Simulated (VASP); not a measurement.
A convergence study with VASP on CoPt (L1_0): a few settings are varied, all else stays as given below, so the limit is that of these other settings.

```
CoPt
1.0
    2.69000     0.00000     0.00000
    0.00000     2.69000     0.00000
    0.00000     0.00000     3.70000
Co Pt
1 1
Cartesian
  0.00000   0.00000   0.00000
  1.34500   1.34500   1.85000
```
Starting moments (μB, in the order of the record's atoms Co Pt): 2.0 0.0.

Computed with PBE GGA, VASP's PBE PAW potentials (set 64) (plane waves; VASP 6.6.1). The last row used: 550 eV cut-off, 21×21×15 Γ-centred mesh, second-order Methfessel-Paxton smearing of 0.40 eV, potentials Co Pt.

```tsv
setting	E (eV/atom)	pressure (GPa)	moment (μB)	irreducible k-points
ISMEAR = -1, SIGMA = 0.01, 7×7×5 mesh	-6.6508	1.42	2.232	30
ISMEAR = -1, SIGMA = 0.2, 7×7×5 mesh	-6.6454	2.47	2.128	30
ISMEAR = 0, SIGMA = 0.01, 7×7×5 mesh	-6.6508	1.46	2.233	30
ISMEAR = 0, SIGMA = 0.2, 7×7×5 mesh	-6.6503	1.81	2.235	30
ISMEAR = 1, SIGMA = 0.01, 7×7×5 mesh	-6.6508	1.46	2.232	30
ISMEAR = 1, SIGMA = 0.2, 7×7×5 mesh	-6.6507	1.55	2.228	30
ISMEAR = 2, SIGMA = 0.01, 7×7×5 mesh	-6.6508	1.41	2.233	30
ISMEAR = 2, SIGMA = 0.2, 7×7×5 mesh	-6.6508	…	…	30
ISMEAR = -1, SIGMA = 0.05, 15×15×11 mesh	-6.6551	1.54	2.240	216
ISMEAR = -1, SIGMA = 0.2, 15×15×11 mesh	-6.6508	2.42	2.146	216
ISMEAR = 0, SIGMA = 0.05, 15×15×11 mesh	-6.6553	1.42	2.230	216
ISMEAR = 0, SIGMA = 0.2, 15×15×11 mesh	-6.6548	1.73	2.250	216
ISMEAR = 1, SIGMA = 0.05, 15×15×11 mesh	-6.6553	1.41	2.230	216
ISMEAR = 1, SIGMA = 0.2, 15×15×11 mesh	-6.6550	1.48	2.243	216
ISMEAR = 2, SIGMA = 0.05, 15×15×11 mesh	-6.6553	1.43	2.232	216
ISMEAR = 2, SIGMA = 0.2, 15×15×11 mesh	-6.6551	1.41	2.232	216
ISMEAR = -1, SIGMA = 0.05, 21×21×15 mesh	-6.6550	1.62	2.249	528
ISMEAR = -1, SIGMA = 0.4, 21×21×15 mesh	-6.6372	3.44	1.472	528
ISMEAR = 0, SIGMA = 0.05, 21×21×15 mesh	-6.6551	1.55	2.247	528
ISMEAR = 0, SIGMA = 0.4, 21×21×15 mesh	-6.6531	2.17	2.211	528
ISMEAR = 1, SIGMA = 0.05, 21×21×15 mesh	-6.6551	1.54	2.247	528
ISMEAR = 1, SIGMA = 0.4, 21×21×15 mesh	-6.6551	1.73	2.288	528
ISMEAR = 2, SIGMA = 0.05, 21×21×15 mesh	-6.6551	1.55	2.247	528
ISMEAR = 2, SIGMA = 0.4, 21×21×15 mesh	-6.6548	1.63	2.267	528
```

### Question
Complete the blanks.

### Answer

- ISMEAR = 2, SIGMA = 0.2, 7×7×5 mesh, pressure (GPa): 1.47
- ISMEAR = 2, SIGMA = 0.2, 7×7×5 mesh, moment (μB): 2.217

Left out are rungs that failed or repeat a setting and relaxations that didn't move; long series are thinned to 24 rows.

The compound is CoPt in the L1_0 structure. The cell was not relaxed at this level. The spin order is the one that the start imposed; others were not tried in this run.
